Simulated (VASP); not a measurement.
Level of theory: PBEsol GGA, VASP's PBE PAW potentials (set 64) (plane waves; VASP).

A VASP calculation is set up with these files.

KPOINTS:
```
Regular mesh
0
Gamma
 4 5 7
0 0 0
```

**INCAR**
```
! general
SYSTEM    =  HgO
PREC      =  Accurate
ENCUT     =  520
LREAL     =  .FALSE.
LASPH     =  .TRUE.

! electronic loop
EDIFF     =  1E-8
NELM      =  100
ALGO      =  Normal
LMAXMIX   =  6

! smearing
ISMEAR    =  0
SIGMA     =  0.01

! functional
GGA       =  PS

! ions
IBRION    =  8
NSW       =  1

! output
LWAVE     =  .FALSE.
LCHARG    =  .FALSE.

! other
LEPSILON  =  .TRUE.
```

### POSCAR
```
HgO
13.3428240
  0.4999999943   0.0000000000   0.0000000000
  0.0000000000   0.4109829572   0.0000000000
  0.0000000000   0.0000000000   0.2675277278
Hg O
4 4
Cart
  0.3076747551   0.3082372179   0.1995749190
  0.1923252391   0.1027457393   0.0679528088
  0.4423252363   0.1027457393   0.0658110551
  0.0576747580   0.3082372179   0.2017166727
  0.4316452719   0.3082372179   0.0229054943
  0.0683547223   0.1027457393   0.2446222335
  0.3183547194   0.1027457393   0.1566693582
  0.1816452748   0.3082372179   0.1108583696
```

POTCAR, in this order: Hg O (PBE.64 set). Program: vasp_std.

What VASP printed:

### OSZICAR
```
...
RMM:   8    -0.386261275746E+00    0.13587E-05   -0.33384E-08 10198   0.296E-04    0.133E-04
RMM:   9    -0.386260641864E+00    0.63388E-06    0.95454E-08 10358   0.190E-04    0.308E-05
RMM:  10    -0.386260756672E+00   -0.11481E-06   -0.55248E-09 10647   0.110E-04    0.140E-05
RMM:  11    -0.386260797769E+00   -0.41096E-07   -0.16489E-08 10922   0.893E-05    0.567E-06
RMM:  12    -0.386260819442E+00   -0.21674E-07    0.16575E-08 11187   0.825E-05    0.187E-06
RMM:  13    -0.386260835071E+00   -0.15628E-07   -0.77613E-09 10055   0.793E-05    0.885E-07
RMM:  14    -0.386260840287E+00   -0.52161E-08   -0.23057E-08  7849   0.785E-05    0.286E-07
 Linear response progress:
  Degree of freedom:   3/  6
       N       E                     dE             d eps       ncg     rms          rms(c)
RMM:   1    -0.375610405852E+00   -0.37561E+00   -0.13407E-01  6968   0.208E+00
RMM:   2    -0.370991246390E+00    0.46192E-02   -0.68139E-03  5868   0.386E-01    0.155E-01
RMM:   3    -0.370261733708E+00    0.72951E-03   -0.19251E-04  6131   0.659E-02    0.890E-02
RMM:   4    -0.369642623938E+00    0.61911E-03   -0.74297E-05  6246   0.505E-02    0.353E-02
RMM:   5    -0.369520145049E+00    0.12248E-03   -0.14952E-05  6156   0.226E-02    0.975E-03
RMM:   6    -0.369506692180E+00    0.13453E-04   -0.39029E-06  6448   0.616E-03    0.319E-03
RMM:   7    -0.369503243545E+00    0.34486E-05   -0.11249E-06  6391   0.205E-03    0.135E-03
RMM:   8    -0.369500935053E+00    0.23085E-05   -0.58727E-07  6470   0.838E-04    0.432E-04
RMM:   9    -0.369499843197E+00    0.10919E-05   -0.15235E-07  6467   0.325E-04    0.158E-04
RMM:  10    -0.369499417248E+00    0.42595E-06   -0.13020E-07  6550   0.212E-04    0.684E-05
RMM:  11    -0.369499254750E+00    0.16250E-06    0.86264E-08  6715   0.144E-04    0.241E-05
RMM:  12    -0.369499214935E+00    0.39815E-07   -0.18248E-07  6915   0.116E-04    0.108E-05
RMM:  13    -0.369499222529E+00   -0.75945E-08   -0.15088E-07  7010   0.108E-04    0.285E-06
RMM:  14    -0.369499218397E+00    0.41319E-08   -0.80171E-08  6523   0.102E-04    0.106E-06
 Linear response progress:
  Degree of freedom:   4/  6
       N       E                     dE             d eps       ncg     rms          rms(c)
RMM:   1    -0.369303717863E+00   -0.36930E+00    0.42201E-01  7893   0.270E+00
RMM:   2    -0.364399253466E+00    0.49045E-02   -0.74798E-03  5811   0.403E-01    0.488E-01
RMM:   3    -0.365068860849E+00   -0.66961E-03   -0.62101E-04  6083   0.909E-02    0.291E-01
RMM:   4    -0.365925327700E+00   -0.85647E-03   -0.64883E-04  6370   0.987E-02    0.765E-02
RMM:   5    -0.365879618781E+00    0.45709E-04   -0.14990E-04  6147   0.478E-02    0.220E-02
RMM:   6    -0.365700487327E+00    0.17913E-03   -0.75475E-06  6264   0.133E-02    0.446E-03
RMM:   7    -0.365685400540E+00    0.15087E-04   -0.12157E-07  6311   0.369E-03    0.196E-03
RMM:   8    -0.365684319863E+00    0.10807E-05    0.30374E-07  6467   0.148E-03    0.550E-04
RMM:   9    -0.365683655038E+00    0.66482E-06    0.25825E-07  6526   0.399E-04    0.294E-04
RMM:  10    -0.365683465613E+00    0.18942E-06    0.38742E-07  6519   0.251E-04    0.109E-04
RMM:  11    -0.365683586517E+00   -0.12090E-06    0.46483E-07  6665   0.134E-04    0.356E-05
RMM:  12    -0.365683587079E+00   -0.56180E-09    0.42568E-07  6683   0.900E-05    0.132E-05
RMM:  13    -0.365683576580E+00    0.10499E-07    0.38797E-07  6909   0.774E-05    0.353E-06
RMM:  14    -0.365683567085E+00    0.94945E-08    0.34834E-07  6443   0.707E-05    0.164E-06
RMM:  15    -0.365683564088E+00    0.29969E-08    0.35646E-07  5449   0.686E-05    0.564E-07
RMM:  16    -0.365683564031E+00    0.57643E-10    0.37275E-07  4623   0.682E-05    0.339E-07
RMM:  17    -0.365683564456E+00   -0.42519E-09    0.36764E-07  3976   0.681E-05    0.160E-07
RMM:  18    -0.365683564433E+00    0.22572E-10    0.38130E-07  3810   0.680E-05    0.165E-07
RMM:  19    -0.365683564551E+00   -0.11705E-09    0.37098E-07  3760   0.680E-05    0.127E-07
RMM:  20    -0.365683564485E+00    0.66016E-10    0.38417E-07  3704   0.680E-05    0.128E-07
RMM:  21    -0.365683564362E+00    0.12279E-09    0.37264E-07  3688   0.680E-05    0.111E-07
RMM:  22    -0.365683564463E+00   -0.10164E-09    0.38363E-07  3678   0.680E-05    0.113E-07
 Linear response progress:
  Degree of freedom:   5/  6
       N       E                     dE             d eps       ncg     rms          rms(c)
RMM:   1    -0.377947482696E+00   -0.37795E+00    0.26121E-01 12084   0.250E+00
RMM:   2    -0.372085477834E+00    0.58620E-02   -0.76140E-03  9067   0.343E-01    0.185E-01
RMM:   3    -0.372896282929E+00   -0.81081E-03   -0.48667E-04  9676   0.667E-02    0.106E-01
RMM:   4    -0.373908000859E+00   -0.10117E-02   -0.13440E-04  9426   0.498E-02    0.124E-02
RMM:   5    -0.373981063427E+00   -0.73063E-04   -0.72848E-06 10131   0.106E-02    0.316E-03
RMM:   6    -0.373950894768E+00    0.30169E-04   -0.83660E-07  9911   0.325E-03    0.111E-03
RMM:   7    -0.373951005183E+00   -0.11041E-06   -0.66782E-08 10214   0.102E-03    0.204E-04
RMM:   8    -0.373949351400E+00    0.16538E-05    0.28135E-09 10249   0.242E-04    0.563E-05
RMM:   9    -0.373949976737E+00   -0.62534E-06    0.41053E-08 10316   0.125E-04    0.286E-05
RMM:  10    -0.373950080987E+00   -0.10425E-06   -0.86245E-08 10661   0.746E-05    0.166E-05
RMM:  11    -0.373950099673E+00   -0.18686E-07   -0.48302E-09 10722   0.688E-05    0.486E-06
RMM:  12    -0.373950115524E+00   -0.15851E-07   -0.13334E-08 10248   0.603E-05    0.158E-06
RMM:  13    -0.373950125872E+00   -0.10348E-07   -0.36811E-08  9216   0.583E-05    0.852E-07
RMM:  14    -0.373950126831E+00   -0.95888E-09   -0.37775E-08  8122   0.578E-05    0.293E-07
 Linear response progress:
  Degree of freedom:   6/  6
       N       E                     dE             d eps       ncg     rms          rms(c)
RMM:   1    -0.364137247593E+00   -0.36414E+00    0.32604E-01  7908   0.261E+00
RMM:   2    -0.356521665930E+00    0.76156E-02   -0.76474E-03  5818   0.400E-01    0.386E-01
RMM:   3    -0.357138206436E+00   -0.61654E-03   -0.33015E-03  5900   0.214E-01    0.206E-01
RMM:   4    -0.357148913425E+00   -0.10707E-04   -0.38389E-04  6041   0.995E-02    0.150E-01
RMM:   5    -0.357662993970E+00   -0.51408E-03   -0.28392E-04  6105   0.649E-02    0.322E-02
RMM:   6    -0.357687895262E+00   -0.24901E-04   -0.45991E-05  6326   0.197E-02    0.784E-03
RMM:   7    -0.357636500838E+00    0.51394E-04    0.99775E-07  6450   0.532E-03    0.528E-03
RMM:   8    -0.357591698417E+00    0.44802E-04   -0.13138E-07  6101   0.275E-03    0.131E-03
RMM:   9    -0.357589069848E+00    0.26286E-05    0.80481E-07  6399   0.103E-03    0.530E-04
RMM:  10    -0.357589286656E+00   -0.21681E-06    0.55972E-08  6472   0.380E-04    0.199E-04
RMM:  11    -0.357589895967E+00   -0.60931E-06   -0.24262E-08  6567   0.221E-04    0.620E-05
RMM:  12    -0.357590004675E+00   -0.10871E-06   -0.15731E-07  6690   0.110E-04    0.229E-05
RMM:  13    -0.357589972354E+00    0.32320E-07    0.77725E-07  6708   0.810E-05    0.948E-06
RMM:  14    -0.357589974235E+00   -0.18807E-08    0.33938E-07  6687   0.680E-05    0.206E-06
RMM:  15    -0.357589974029E+00    0.20636E-09    0.12529E-07  5746   0.643E-05    0.965E-07
RMM:  16    -0.357589974510E+00   -0.48094E-09    0.16904E-07  5351   0.637E-05    0.307E-07
RMM:  17    -0.357589974461E+00    0.48408E-10    0.16352E-07  4209   0.633E-05    0.273E-07
RMM:  18    -0.357589974524E+00   -0.62793E-10    0.10435E-07  3891   0.633E-05    0.151E-07
RMM:  19    -0.357589974765E+00   -0.24117E-09    0.13136E-07  3836   0.633E-05    0.176E-07
RMM:  20    -0.357589974430E+00    0.33532E-09    0.97187E-08  3763   0.633E-05    0.126E-07
 Linear response finished
```

### OUTCAR
```
------------------------ aborting loop because EDIFF is reached ----------------------------------------

 HEAD OF MICROSCOPIC STATIC DIELECTRIC TENSOR (INDEPENDENT PARTICLE, excluding Hartree and local field effects)
 ------------------------------------------------------
           7.974023     0.000000     0.000000
           0.000000     5.975825     0.000000
           0.000000    -0.000000     6.983880
 ------------------------------------------------------

 MACROSCOPIC STATIC DIELECTRIC TENSOR (including local field effects in DFT)
 ------------------------------------------------------
           7.566593     0.000000     0.000000
           0.000000     5.599217     0.000000
           0.000000    -0.000000     5.955362
 ------------------------------------------------------

 PIEZOELECTRIC TENSOR (including local field effects)  for field in x, y, z        (e  Angst)
          XX          YY          ZZ          XY          YZ          ZX
  --------------------------------------------------------------------------------
  x     0.00000     0.00000     0.00000     0.00000     0.00000     0.00000
  y     0.00000     0.00000     0.00000     0.00000     0.00000     0.00000
  z     0.00000     0.00000     0.00000     0.00000     0.00000     0.00000

 PIEZOELECTRIC TENSOR (including local field effects)  for field in x, y, z        (C/m^2)
          XX          YY          ZZ          XY          YZ          ZX
  --------------------------------------------------------------------------------
  x     0.00000     0.00000     0.00000     0.00000     0.00000     0.00000
  y     0.00000     0.00000     0.00000     0.00000     0.00000     0.00000
  z     0.00000     0.00000     0.00000     0.00000     0.00000     0.00000

 BORN EFFECTIVE CHARGES (including local field effects) (in |e|, cummulative output)
 ---------------------------------------------------------------------------------
 ion    1
    1     2.56908     0.00000     0.90468
    2     0.00000     1.62987     0.00000
    3     0.36164     0.00000     1.64285
 ion    2
    1     2.56908     0.00000     0.90468
    2     0.00000     1.62987     0.00000
    3     0.36164     0.00000     1.64285
 ion    3
    1     2.56908     0.00000    -0.90468
    2     0.00000     1.62987     0.00000
    3    -0.36164     0.00000     1.64285
 ion    4
    1     2.56908     0.00000    -0.90468
    2     0.00000     1.62987     0.00000
    3    -0.36164     0.00000     1.64285
 ion    5
    1    -2.56908     0.00000     0.02600
    2     0.00000    -1.62987     0.00000
    3    -0.13908     0.00000    -1.64285
 ion    6
    1    -2.56908     0.00000     0.02600
    2     0.00000    -1.62987     0.00000
    3    -0.13908     0.00000    -1.64285
 ion    7
    1    -2.56908     0.00000    -0.02600
    2     0.00000    -1.62987     0.00000
    3     0.13908     0.00000    -1.64285
 ion    8
    1    -2.56908     0.00000    -0.02600
    2     0.00000    -1.62987     0.00000
    3     0.13908     0.00000    -1.64285

   1 f  =   17.216643 THz   108.175355 2PiTHz  574.285378 cm-1    71.202280 meV
             X         Y         Z           dx          dy          dz
      4.105250  4.112755  2.662893     0.130192   -0.000000    0.087331
      2.566162  1.370918  0.906682    -0.130192    0.000000   -0.087331
      5.901868  1.370918  0.878105    -0.130192    0.000000    0.087331
      0.769544  4.112755  2.691470     0.130192   -0.000000   -0.087331
      5.759367  4.112755  0.305624    -0.474674    0.000000   -0.010406
      0.912045  1.370918  3.263951     0.474674   -0.000000    0.010406
      4.247751  1.370918  2.090412     0.474674   -0.000000   -0.010406
      2.423661  4.112755  1.479164    -0.474674    0.000000    0.010406

   2 f  =   16.905482 THz   106.220278 2PiTHz  563.906189 cm-1    69.915425 meV
             X         Y         Z           dx          dy          dz
      4.105250  4.112755  2.662893     0.133448    0.000000    0.089116
      2.566162  1.370918  0.906682     0.133448    0.000000    0.089116
      5.901868  1.370918  0.878105     0.133448   -0.000000   -0.089116
      0.769544  4.112755  2.691470     0.133448    0.000000   -0.089116
      5.759367  4.112755  0.305624    -0.472715   -0.000000   -0.028121
      0.912045  1.370918  3.263951    -0.472715    0.000000   -0.028121
      4.247751  1.370918  2.090412    -0.472715   -0.000000    0.028121
      2.423661  4.112755  1.479164    -0.472715    0.000000    0.028121

   3 f  =   16.470972 THz   103.490170 2PiTHz  549.412491 cm-1    68.118437 meV
             X         Y         Z           dx          dy          dz
      4.105250  4.112755  2.662893     0.029060    0.000000    0.017330
      2.566162  1.370918  0.906682    -0.029060    0.000000   -0.017330
      5.901868  1.370918  0.878105     0.029060   -0.000000   -0.017330
      0.769544  4.112755  2.691470    -0.029060    0.000000    0.017330
      5.759367  4.112755  0.305624    -0.493588   -0.000000   -0.072289
      0.912045  1.370918  3.263951     0.493588   -0.000000    0.072289
      4.247751  1.370918  2.090412    -0.493588    0.000000    0.072289
      2.423661  4.112755  1.479164     0.493588   -0.000000   -0.072289

   4 f  =   16.144749 THz   101.440447 2PiTHz  538.530845 cm-1    66.769285 meV
             X         Y         Z           dx          dy          dz
      4.105250  4.112755  2.662893     0.020425   -0.000000    0.012899
      2.566162  1.370918  0.906682     0.020425   -0.000000    0.012899
      5.901868  1.370918  0.878105    -0.020425    0.000000    0.012899
      0.769544  4.112755  2.691470    -0.020425   -0.000000    0.012899
      5.759367  4.112755  0.305624     0.497324    0.000000   -0.045662
      0.912045  1.370918  3.263951     0.497324    0.000000   -0.045662
      4.247751  1.370918  2.090412    -0.497324   -0.000000   -0.045662
      2.423661  4.112755  1.479164    -0.497324    0.000000   -0.045662

   5 f  =   14.168785 THz    89.025104 2PiTHz  472.619808 cm-1    58.597362 meV
...
```
(Selected blocks of OUTCAR.)

The dielectric response may not be converged in the k-mesh; for small gaps it tends to come out too large. Without a dispersion term in the relaxation, distances and binding between the weakly bound layers, chains or molecules are unreliable, and so is what depends on them.

The structure comes from a computed database's HgO entry (Pnma); how it stands against other phases isn't given here. It was relaxed first.
